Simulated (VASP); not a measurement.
Method: PBE GGA, VASP's PBE PAW potentials (set 64) (plane waves; VASP).

Input for VASP

**KPOINTS**
```
K-points
0
Gamma
11 11 5
```

### INCAR
```
! general
SYSTEM =PbI2
PREC   =Accurate
ENCUT  =500
LREAL  =.False.   ! projection in real space or not
LASPH  =.True.   ! aspherical one-centre terms

! electronic loop
EDIFF  =1E-6   ! SCF stop (eV)
NELM   =100
ALGO   =Normal   ! blocked Davidson
LMAXMIX=4

! smearing
ISMEAR =1   ! Methfessel-Paxton
SIGMA  =0.1   ! width (eV)

! functional
GGA    =PE   ! PBE

! ions
IBRION =2   ! conjugate gradients
NSW    =40   ! most ionic steps
ISIF   =3   ! ions, shape and volume
EDIFFG =-0.02   ! ionic stop
PSTRESS=450   ! kbar

! output
LWAVE  =.False.
LCHARG =.False.
```

POSCAR:
```
PbI2
1
    1.6325071985    -2.8275235873    -0.0000441737
    1.6325071985     2.8275235873     0.0000441737
    0.0000000000     0.0000971444     7.0483822048
Pb I
1 2
Direct
  0.0000000000   0.0000000000   0.0000000000
  0.3333318850   0.6666681150   0.3323121258
  0.6666681150   0.3333318850   0.6676878742
```

POTCAR, in this order: Pb_d I (PBE.64 set). Program: vasp_std.

The run wrote:

stdout:
```
...
|           W    W  A    A  R    R  N N  N  II  N N  N  G       !!!           |
|           W WW W  AAAAAA  RRRRR   N  N N  II  N  N N  G  GGG   !            |
|           WW  WW  A    A  R   R   N   NN  II  N   NN  G    G                |
|           W    W  A    A  R    R  N    N  II  N    N   GGGG   !!!           |
|                                                                             |
|     Inconsistent Bravais lattice types found for crystalline and            |
|     reciprocal lattice:                                                     |
|                                                                             |
|        Crystalline: base-centered monoclinic                                |
|        Reciprocal : simple monoclinic                                       |
|                    (instead of base-centered monoclinic)                    |
|                                                                             |
|     In most cases this is due to inaccuracies in the specification of       |
|     the crytalline lattice vectors.                                         |
|                                                                             |
|     Suggested SOLUTIONS:                                                    |
|      ) Refine the lattice parameters of your structure,                     |
|      ) and/or try changing SYMPREC.                                         |
|                                                                             |
 -----------------------------------------------------------------------------

 LDA part: xc-table for (Slater+PW92), standard interpolation

 -----------------------------------------------------------------------------
|                                                                             |
|     EEEEEEE  RRRRRR   RRRRRR   OOOOOOO  RRRRRR      ###     ###     ###     |
|     E        R     R  R     R  O     O  R     R     ###     ###     ###     |
|     E        R     R  R     R  O     O  R     R     ###     ###     ###     |
|     EEEEE    RRRRRR   RRRRRR   O     O  RRRRRR       #       #       #      |
|     E        R   R    R   R    O     O  R   R                               |
|     E        R    R   R    R   O     O  R    R      ###     ###     ###     |
|     EEEEEEE  R     R  R     R  OOOOOOO  R     R     ###     ###     ###     |
|                                                                             |
|     IBZKPT: not all point group operations associated with the symmetry     |
|     operators of the crystalline lattice are members of the point group     |
|     of the reciprocal lattice.                                              |
|                                                                             |
|       ---->  I REFUSE TO CONTINUE WITH THIS SICK JOB ... BYE!!! <----       |
|                                                                             |
 -----------------------------------------------------------------------------
```

VASP stops with an error: IBZKPT: not all point group operations associated with the symmetry operators of the crystalline lattice are members of the point group of the reciprocal lattice. ----> I REFUSE TO CONTINUE WITH THIS SICK JOB ... BYE!!! <----

The lattice vectors are slightly off the hexagonal shape, so VASP finds a monoclinic cell whose symmetry doesn't match that of its reciprocal lattice. It stops before the first electronic step.

The compound is PbI2 in the 1T layered structure. It was relaxed first under an external pressure of 45 GPa.
